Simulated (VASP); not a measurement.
Take Te (trig), without spin-orbit terms, in VASP with PAW potentials, and its band gap.

Q: One run gives 0.06 eV. Which level is it?
(A) PBE0 (PBE cell)
(B) PBEsol (own cell)
(C) AM05 (own cell)
(D) RPBE (own cell)

A: C, AM05 (own cell).  The others give 1.03 (PBE0 (PBE cell)), 1.51 (RPBE (own cell)), 0 (metallic) (PBEsol (own cell)). RPBE, run without a dispersion term, lets the chains drift far apart as the cell relaxes, so its large gap is that of nearly separate chains and not of real tellurium. PBE0 was run on a 4×4×4 k-mesh, which lacks the point H near the band edges, so take its gap as rough.

Only levels that ran to the end are used. Left out are those held back, those with too coarse a band path, GW runs whose mesh misses a band edge, hybrids' fits of cells that aren't cubic and levels without matching references; a question may draw on a part of the rest.

The compound is Te in the trig structure.
